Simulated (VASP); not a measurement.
A cell of Ag (fcc) near equilibrium:

```
CELL_PARAMETERS angstrom
      0.00000     2.07058     2.07058
      2.07058     0.00000     2.07058
      2.07058     2.07058     0.00000
ATOMIC_POSITIONS crystal
  Ag 0.00000 0.00000 0.00000
```

These are PBE GGA, VASP's PBE PAW potentials (set 64) (plane waves; VASP 6.6.1) values and carry that method's errors.

| run | ΔE (meV/atom) | σxx | σyy | σzz | largest shear component, with its sign (GPa) | largest force (eV/Å) |
|---|---|---|---|---|---|---|
| as it is | 0.0 | 0.41 | 0.41 | 0.41 | 0.00 | 0.000 |
| after one change | 0.0 | -0.39 | -0.39 | -0.58 | 0.00 | 0.000 |
Stress is in GPa, positive when the cell is compressed.

Q: Which change was made?
(A) isotropic strain of +2.0 %
(B) uniaxial strain of -3.0 % along z
(C) uniaxial strain of +1.0 % along z
(D) isotropic strain of -1.5 %

A: C, uniaxial strain of +1.0 % along z

The compound is Ag in the fcc structure.
